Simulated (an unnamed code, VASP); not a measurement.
# GaAs (GaAs, zinc blende, strained to GaAs (001)) in two plane-wave programs

Wanted: the spread between two codes on one cell, functional and k mesh. The cell is generated by rule, not measured, and may not be a known phase. The structure shown is the end of the unnamed-code relaxation below.

Calculated with the unnamed code; plane waves, with VASP 6.6.1 beside it; PBE.

## 1. Starting point

The structure is tetragonal, space group I-4m2 (No. 119). Conventional cell: a = 3.997 Å, b = 3.997 Å, c = 5.819 Å, α = 90.00°, β = 90.00°, γ = 90.00°. Ga has 4 As at 2.47 Å nearest. Nearest to As lie 4 Ga at 2.47 Å. Farther neighbours are not listed.

Coordinates:

```cif
data_structure
_symmetry_space_group_name_H-M 'I-4m2'
_symmetry_Int_Tables_number 119
_cell_length_a 3.9973
_cell_length_b 3.9973
_cell_length_c 5.8189
_cell_angle_alpha 90.000
_cell_angle_beta 90.000
_cell_angle_gamma 90.000
_cell_volume 92.98
loop_
_atom_site_label
_atom_site_type_symbol
_atom_site_symmetry_multiplicity
_atom_site_Wyckoff_symbol
_atom_site_fract_x
_atom_site_fract_y
_atom_site_fract_z
_atom_site_occupancy
Ga1 Ga 2 a 0.00000 0.00000 0.00000 1
As1 As 2 d 0.50000 0.00000 0.25000 1
```

## 2. The unnamed code: relaxation, PBE

The unnamed code runs on its default PAW (the set named soft_2) files.

This run makes the geometry at which the two programs are then compared.

The input, input.yaml:

```yaml
crystal:
  lattice:
    - [3.997274634, 0.0, 0.0]
    - [0.0, 3.997274634, 0.0]
    - [0.0, 0.0, 5.653]
  atoms:
    - { symbol: Ga, position: [0.0, 0.0, 0.0] }
    - { symbol: As, position: [0.5, 0.0, 0.25] }
    - { symbol: Ga, position: [0.5, 0.5, 0.5] }
    - { symbol: As, position: [0.0, 0.5, 0.75] }
hamiltonian:
  xc: pbe
kpoints:
  mp_grid: { grid: [8, 8, 6] }
scf:
  occupations: { method: fixed }
  convergence: { dr2_threshold: 1.0e-09 }
output:
  eigenvalues: true
relax:
  cell: { fix: [a, b, alpha, beta, gamma] }
  f_tol: 0.01
  max_steps: 40
checkpoint:
  write: other_face.b.run
  compress: false
  write_wavefunctions: false
```

On the command line:

```bash
$ dft run input.yaml --threads 4 --pin off --max-ram 16384MiB --backend cpu --events-out ev --progress --plain --runs-dir out
```

Numbers of over 12 decimals in the logs are rounded to 6 here.

The log of the run:

```text
Warning: relax.cell: scf.convergence.dr2_threshold = 1e-9 eV is looser than the 4e-10 eV advised for a relaxation that steers and ends on the stress (1e-10 eV for each atom of the cell: 4). What an SCF threshold leaves in a stress goes as its square root, and in the free energy as the threshold itself, and one threshold admits the most on a small cell: [figures from the program's tests cut] Set scf.convergence.dr2_threshold to 4e-10 eV or tighter. The threshold is an SCF's pass mark: one that does not reach it within its budget of iterations ends unconverged, or closes short of it on a stop that the run arms, and scf.convergence.dr2_threshold's page says what that costs each kind of run
Engine: dft, aarch64-unknown-linux-gnu
Pseudopotentials: kind: paw
Pseudopotential: Ga, paw, valence charge 13, recommended cutoff 420 eV (normal), Ga.paw
Pseudopotential: As, paw, valence charge 15, recommended cutoff 420 eV (normal), As.paw
Functional definition: PBE
  parameter kappa = 0.804
  parameter beta = 0.066725
  exchange = pbe_x(kappa = kappa, mu = beta*pi^2/3)
  correlation = pbe_c(beta = beta)
Crystal: 4 atoms, lattice volume = 90.325 Å³
Basis set: ecut = 420 eV, 1787 PW (Γ), exchange–correlation on 54×54×80 points (8 copies of the dense FFT grid, shifted against one another)
Bands: 34, of which v1, the nominal top of the filled ones, is band 28 counted from 1 (27 counted from 0)
Symmetry: 16 space group operations
Space group: F-43m (ITA 216), of the structure as read, at distance tolerance 4.5e-5 Å
k-points: 60 of 384 (time reversal used)
Non-local potential: Ga, projectors of the file, l = 0: 2, l = 1: 2, l = 2: 3, l = 3: 1
Non-local potential: As, projectors of the file, l = 0: 2, l = 1: 2, l = 2: 3, l = 3: 1
PAW form: soft (Blöchl's): semilocal exchange-correlation on the pseudo side does not see the compensation charge
PAW one-centre angular grid: Ga, 590 points (default); XC on 64 Gauss nodes
PAW one-centre angular grid: As, 590 points (default); XC on 64 Gauss nodes
Initial density: superposition of atomic densities (neutral atoms: chi_scale 0, normalization atom), corrected by the library's trained network
Initial wavefunctions: pseudopotential atomic-orbital guess
Functional: x = pbe(κ = 0.804, μ = 0.219515), c = pbe(β = 0.066725)
SCF iter   1: F=—  HF=-17279.676716 eV  |F-HF|=—  |Δ(HF+E_count)|=         —  Δρ=1.80e-3  dr2=5.14e-3  ethr=1.77e-3  ⟨swp⟩=4.7  Hψ=6740  notcnv=0  defer=206
preconditioner: auto → Resta (q_TF=auto, 2.519 Å⁻¹)  ε∞=3.5  [insulator: Δε(μ)=0.510 eV  Ē_g=14.683 eV  n_scr=28 (ndim 8)  ℏωp=23.4 eV  f_vac=0.090  ε∞_Penn≈3.5]
SCF iter   2: F=—  HF=-17279.673868 eV  |F-HF|=—  |Δ(HF+E_count)|=   2.85e-3  Δρ=1.04e-3  dr2=1.34e-3  ethr=9.18e-6  ⟨swp⟩=2.0  Hψ=3720  notcnv=0  defer=240
SCF iter   3: F=—  HF=-17279.673704 eV  |F-HF|=—  |Δ(HF+E_count)|=   1.64e-4  Δρ=4.71e-4  dr2=3.19e-4  ethr=2.40e-6  ⟨swp⟩=2.0  Hψ=3133  notcnv=0  defer=240
SCF iter   4: F=—  HF=-17279.673696 eV  |F-HF|=—  |Δ(HF+E_count)|=   7.53e-6  Δρ=1.92e-4  dr2=4.40e-5  ethr=5.69e-7  ⟨swp⟩=2.0  Hψ=3092  notcnv=0  defer=239
SCF iter   5: F=—  HF=-17279.673734 eV  |F-HF|=—  |Δ(HF+E_count)|=   3.81e-5  Δρ=5.81e-5  dr2=3.52e-6  ethr=7.86e-8  ⟨swp⟩=2.0  Hψ=3013  notcnv=0  defer=111
SCF iter   6: F=—  HF=-17279.673736 eV  |F-HF|=—  |Δ(HF+E_count)|=   1.72e-6  Δρ=1.17e-5  dr2=9.09e-8  ethr=6.29e-9  ⟨swp⟩=2.0  Hψ=3013  notcnv=0  defer=109
SCF iter   7: F=—  HF=-17279.673736 eV  |F-HF|=—  |Δ(HF+E_count)|=   2.36e-7  Δρ=3.57e-6  dr2=9.61e-9  ethr=1.62e-10  ⟨swp⟩=2.0  Hψ=3613  notcnv=0  defer=109
SCF iter   8: F=—  HF=-17279.673736 eV  |F-HF|=—  |Δ(HF+E_count)|=   4.49e-9  Δρ=7.24e-7  dr2=3.90e-10  ethr=1.79e-12  ⟨swp⟩=8.7  Hψ=11525  notcnv=0
SCF iter   9: F=-17279.673736 eV  HF=-17279.673736 eV  |F-HF|=4.37e-11  |Δ(HF+E_count)|=   1.50e-9  Δρ=1.06e-7  dr2=9.77e-12  ethr=1.00e-12  ⟨swp⟩=4.0  Hψ=7256  notcnv=0
SCF 1 converged in 9 iterations: F = -17279.673736 eV  dr2 = 9.77e-12
  greatest PAW one-centre occupation: 0.999 electrons in one spin orbital (limit 2), on the As atom at site 3 (counted from 0), in its partial waves of l = 2
relax step   1: F+E_penalty+E_count = -17279.67373622 eV  Δ(F+E_penalty+E_count) = +0.000e0 eV  max|allowed force component| = 7.481e-17 eV/Å  Δτ_max = 0.0000 Å  P = +3.313 GPa  Ω = 90.325 Å³  fix = [a, b, alpha, beta, gamma]  reactions: a +3.330, b +3.330 GPa  (9 SCF iters, accepted)
[...]
relax step   2: F+E_penalty+E_count = -17279.69994082 eV  Δ(F+E_penalty+E_count) = -2.620e-2 eV  max|allowed force component| = 3.318e-17 eV/Å  Δτ_max = 0.0000 Å  P = +1.361 GPa  Ω = 92.803 Å³  energy of the carried Pulay correction = -5.250e-4 eV  fix = [a, b, alpha, beta, gamma]  reactions: a +1.935, b +1.935 GPa  (8 SCF iters, accepted)
[...]
relax step   3: F+E_penalty+E_count = -17279.70002284 eV  Δ(F+E_penalty+E_count) = -8.202e-5 eV  max|allowed force component| = 2.342e-17 eV/Å  Δτ_max = 0.0000 Å  P = +1.236 GPa  Ω = 92.975 Å³  energy of the carried Pulay correction = -5.609e-4 eV  fix = [a, b, alpha, beta, gamma]  reactions: a +1.850, b +1.850 GPa  (6 SCF iters, accepted)
[...]
relax step   4: F+E_penalty+E_count = -17279.70060123 eV  Δ(F+E_penalty+E_count) = -5.784e-4 eV  max|allowed force component| = 1.279e-17 eV/Å  Δτ_max = 0.0000 Å  P = +1.237 GPa  Ω = 92.975 Å³  fix = [a, b, alpha, beta, gamma]  reactions: a +1.849, b +1.849 GPa  stress off target by 1.12e-2 GPa on what of the cell is left free  SCF on the basis re-selected at this cell (its energy is not comparable with the rows above)  (6 SCF iters)
basis re-selected at this cell: Δ(F+E_penalty+E_count) = -5.784e-4 eV, ΔP = +0.001 GPa vs the last step (what re-selecting the basis moved, of the pressure what is left beyond the Pulay correction that the steps carried, after the strain that the cell walked since its last selection, with what the two solves' SCF thresholds leave and, on support functions, any second-order correction that the steps lacked; it is no m [...]
SCF converged after 6 iterations
Free energy (F): -17279.700601 eV
Harris-Foulkes:  -17279.700601 eV  (|F-HF|=1.19e-9)
Internal energy: -17279.700601 eV  (E = F + TS)
E sigma→0 (E₀):  -17279.700601 eV
Fermi energy:    7.856538 eV
--- Per-component energies (eV) ---
  E_band       = -642.342558
  E_kinetic    = 437.391428
  E_local      = -7912.492177  (includes V_loc(G=0)·N_el)
  E_nonlocal   = -491.549698
  E_hartree    = 3978.873722
  E_xc         = -296.191294
  E_vxc        = -273.971405  (∫ρ·V_xc dr)
  E_paw        = -7648.718063  (= ΣΔE_a)
  E_vpaw       = -359.468863  (= ΣTr[D̂ρ^β])
  E_aug_tail   = -0.000233  (compensation charges beyond the density's cutoff)
  E_ewald      = -5347.014286
  E_smearing   = -0.000000  (= −TS)
  E_closure    = 0.000000  (closes the sum)
  Σ components = -17279.700601   (vs F -17279.700601, Δ=0.00e0)
--- Forces (eV/Å), atoms counted from 1 ---
  atom   1  Ga     0.00000000     0.00000000     0.00000000
  atom   2  As     0.00000000    -0.00000000    -0.00000000
  atom   3  Ga     0.00000000     0.00000000     0.00000000
  atom   4  As     0.00000000    -0.00000000    -0.00000000
  max |Σ_I F_I| component: 3.56e-17 eV/Å
--- Stress (GPa, compression-positive) ---
        1.849492       0.000000      -0.000000
        0.000000       1.849492      -0.000000
       -0.000000      -0.000000       0.011150
  P = ⅓ Tr σ = 1.2367 GPa (12.367 kbar)
--- Band table (eV; the first three rows and the last of 60) ---
  k-point 0: bands = [... 24 lower, 5.3518, 7.6865, 7.8565, 7.8565, 8.0976, 9.4431, 9.6549, 11.5110, ... 2 higher]
  k-point 1: bands = [... 24 lower, 5.4594, 6.4068, 7.5479, 7.5479, 9.3492, 9.4201, 9.9340, 11.2609, ... 2 higher]
  k-point 2: bands = [... 24 lower, 5.7757, 5.7757, 6.9129, 6.9129, 9.5803, 10.3632, 10.4868, 10.8021, ... 2 higher]
  k-point 59: bands = [... 24 lower, 4.4011, 4.4011, 4.5987, 4.5987, 12.0816, 12.0816, 12.3441, 12.3441, ... 2 higher]
--- Relaxed structure (3 steps of the walk, 3 accepted, 1 SCFs on fresh bases) ---
  F+E_penalty+E_count = -17279.70060123 eV   max|allowed force component| = 1.279e-17 eV/Å   (the final SCF, on the basis selected at the relaxed cell)
  cell:  # Å, volume = 92.9750 Å³
    - [3.997274634, 0, 0]
    - [0, 3.997274634, 0]
    - [0, 0, 5.818864]
  atoms:
    - { symbol: Ga, position: [0, 0, 0] }
    - { symbol: As, position: [0.500000, 0, 0.250000] }
    - { symbol: Ga, position: [0.500000, 0.500000, 0.500000] }
    - { symbol: As, position: [0, 0.500000, 0.750000] }
```

It took 23 s on 4 threads of Arm Neoverse V1, shared host; peak memory 0.47 GiB.

## 3. VASP: single point, PBE, pair 1

The same cell, functional and mesh now go to VASP, with its own data sets.

Lines of VASP's logs that name or quote its potential files are left out.

The input, INCAR:

```
SYSTEM = GaAs
PREC = Accurate
ENCUT = 500
EDIFF = 1E-06
NELM = 120
ISMEAR = 0
SIGMA = 0.01
LREAL = .FALSE.
ALGO = Normal
GGA = PE
NBANDS = 24
LORBIT = 11
LWAVE = .FALSE.
LCHARG = .FALSE.
ISIF = 2
LASPH = .TRUE.
GGA_COMPAT = .FALSE.
EFERMI = MIDGAP
KPAR = 4
```

The input, POSCAR:

```
GaAs
1.0
    3.9972746340      0.0000000000      0.0000000000
    0.0000000000      3.9972746340      0.0000000000
    0.0000000000      0.0000000000      5.8188643445
Ga As
2 2
Direct
    0.0000000000      0.0000000000      0.0000000000
    0.5000000000      0.5000000000      0.5000000000
    0.5000000000      0.0000000000      0.2500000000
    0.0000000000      0.5000000000      0.7500000000
```

The input, KPOINTS:

```
Automatic mesh
0
Gamma
8 8 6
0 0 0
```

The projector-augmented-wave data sets are Ga_d and As (PBE family, release 64).

On the command line:

```bash
$ mpirun -np 4 vasp_std
```

The log of the run:

```text
[banner, memory and clock lines left out]
running    4 mpi-ranks, on    1 nodes
 distrk:  each k-point on    1 cores,    4 groups
 distr:  one band on    1 cores,    1 groups

 POSCAR found type information on POSCAR GaAs
 POSCAR found :  2 types and       4 ions
 LDA part: xc-table for (Slater+PW92), standard interpolation
 POSCAR, INCAR and KPOINTS ok, starting setup
 FFT: planning ... GRIDC
 FFT: planning ... GRID_SOFT
 FFT: planning ... GRID
 WAVECAR not read
 entering main loop
       N       E                     dE             d eps       ncg     rms          rms(c)
DAV:   1     0.228624292532E+03    0.22862E+03   -0.17246E+04  2968   0.205E+03
DAV:   2     0.831331104838E+01   -0.22031E+03   -0.21436E+03  3144   0.443E+02
DAV:   3    -0.161766923682E+02   -0.24490E+02   -0.24202E+02  3512   0.118E+02
DAV:   4    -0.168240912522E+02   -0.64740E+00   -0.64686E+00  3384   0.212E+01
DAV:   5    -0.168376141552E+02   -0.13523E-01   -0.13521E-01  3608   0.278E+00    0.398E+00
DAV:   6    -0.165604068946E+02    0.27721E+00   -0.54047E-01  4184   0.102E+01    0.229E+00
DAV:   7    -0.165272659981E+02    0.33141E-01   -0.24003E-01  3360   0.268E+00    0.798E-01
DAV:   8    -0.165292343640E+02   -0.19684E-02   -0.39045E-02  3400   0.255E+00    0.144E-01
DAV:   9    -0.165295179338E+02   -0.28357E-03   -0.54142E-03  3512   0.125E+00    0.613E-02
DAV:  10    -0.165296261608E+02   -0.10823E-03   -0.66156E-04  3376   0.248E-01    0.308E-02
DAV:  11    -0.165297657701E+02   -0.13961E-03   -0.26543E-04  3704   0.852E-02    0.753E-03
DAV:  12    -0.165297653316E+02    0.43853E-06   -0.65544E-06  3512   0.199E-02
   1 F= -.16529765E+02 E0= -.16529765E+02  d E =-.550846E-69
```

Parts of OUTCAR (step 3):

```text
ion  position               nearest neighbor table
   1  0.000  0.000  0.000-   3 2.47   4 2.47   4 2.47   3 2.47
   2  0.500  0.500  0.500-   3 2.47   4 2.47   3 2.47   4 2.47
   3  0.500  0.000  0.250-   1 2.47   2 2.47   2 2.47   1 2.47
   4  0.000  0.500  0.750-   1 2.47   2 2.47   1 2.47   2 2.47

  LATTYP: Found a simple tetragonal cell.
 ALAT       =     3.9972746340
 C/A-ratio  =     1.4557079203

 Subroutine GETGRP returns: Found  8 space group operations
 (whereof  8 operations were pure point group operations)

The static configuration has the point symmetry D_2d.

 Found     60 irreducible k-points:

   k-points           NKPTS =     60   k-points in BZ     NKDIM =     60   number of bands    NBANDS=     24

   dimension x,y,z NGX =    30 NGY =   30 NGZ =   42
   dimension x,y,z NGXF=    60 NGYF=   60 NGZF=   84

   ENCUT  =  500.0 eV  36.75 Ry    6.06 a.u.   7.29  7.29 10.61*2*pi/ulx,y,z

   NELECT =      36.0000    total number of electrons

 k-points in reciprocal lattice and weights: Automatic mesh
   0.00000000  0.00000000  0.00000000       0.003
   0.12500000  0.00000000  0.00000000       0.010
   0.25000000  0.00000000  0.00000000       0.010
   0.37500000  0.00000000  0.00000000       0.010
   0.50000000  0.00000000  0.00000000       0.005
   0.12500000  0.12500000  0.00000000       0.010
   0.25000000  0.12500000  0.00000000       0.021
   0.37500000  0.12500000  0.00000000       0.021
   0.50000000  0.12500000  0.00000000       0.010
[...]
0.50000000  0.37500000  0.50000000       0.010
   0.50000000  0.50000000  0.50000000       0.003

 average (electrostatic) potential at core
       1 -66.6199       2 -66.6199       3 -50.5691       4 -50.5691

 E-fermi :   3.8459

 k-point     1 :       0.0000    0.0000    0.0000
  band No.  band energies     occupation
    ...
     14       1.2158      2.00000
     15       1.2158      2.00000
     16       3.5536      2.00000
     17       3.7236      2.00000
     18       3.7236      2.00000
     19       3.9681      0.00000
     20       5.3037      0.00000
     21       5.5136      0.00000
     22       7.3681      0.00000
     23       7.3681      0.00000
    ...

 k-point     2 :       0.1250    0.0000    0.0000
  band No.  band energies     occupation
    ...
     14       0.6672      2.00000
     15       1.3213      2.00000
     16       2.1700      2.00000
     17       3.1844      2.00000
     18       3.6714      2.00000
     19       5.1303      0.00000
     20       5.4994      0.00000
     21       6.4191      0.00000
     22       7.3379      0.00000
     23       7.4857      0.00000
    ...

 k-point     3 :       0.2500    0.0000    0.0000
  band No.  band energies     occupation
    ...
     14      -0.0457      2.00000
     15       0.5400      2.00000
     16       1.6245      2.00000
     17       2.2739      2.00000
     18       3.4855      2.00000
     19       5.7981      0.00000
     20       5.8392      0.00000
     21       7.5741      0.00000
     22       7.8389      0.00000
     23       8.4528      0.00000
    ...

  Total        1.1689717      1.1689717      0.0998940      0.0000000      0.0000000      0.0000000
  in kB       20.1441233     20.1441233      1.7214072      0.0000000      0.0000000      0.0000000
  external PRESSURE =      14.0032179 kB  Pullay stress =       0.0000000 kB

  energy-cutoff  :      500.00
  volume of cell :       92.98
      direct lattice vectors                 reciprocal lattice vectors
     3.997274634  0.000000000  0.000000000     0.250170452  0.000000000  0.000000000
     0.000000000  3.997274634  0.000000000     0.000000000  0.250170452  0.000000000
     0.000000000  0.000000000  5.818864344     0.000000000  0.000000000  0.171854840

 POSITION                                       TOTAL-FORCE (eV/Angst)
 -----------------------------------------------------------------------------------
      0.00000      0.00000      0.00000        -0.000000      0.000000     -0.000000
      1.99864      1.99864      2.90943         0.000000     -0.000000      0.000000
      1.99864      0.00000      1.45472        -0.000000      0.000000     -0.000000
      0.00000      1.99864      4.36415        -0.000000      0.000000     -0.000000
 -----------------------------------------------------------------------------------
    total drift:                                0.000000      0.000000      0.000000

  FREE ENERGIE OF THE ION-ELECTRON SYSTEM (eV)
  ---------------------------------------------------
  free  energy   TOTEN  =       -16.5297653316 eV

  energy  without entropy=      -16.5297653316  energy(sigma->0) =      -16.52976533

 total charge
# of ion       s       p       d       tot
------------------------------------------
    1        0.882   0.773   9.989  11.644
    2        0.882   0.773   9.989  11.644
    3        1.212   1.578   0.029   2.819
    4        1.212   1.578   0.029   2.819
--------------------------------------------------
tot          4.189   4.701  20.037  28.927

[... 3 further parts left out ...]
```

The run ends at a pressure of 1.40 GPa.

[end of part 1 of 2]

[Lines on the potential files, build, host, timing and source positions are cut from VASP's logs without a mark.]

[Logs are printed without paths, hosts, clocks, repeated set-up lines and the standing remarks that a program may print on its own settings, such as how far it seeks lower states.]

[Hosts, paths, dates, database ids (printed as entryN), source tags and the programs' standing remarks are cut or masked in the printed files.]

[VASP runs that did not converge can be left out without a line of their own.]
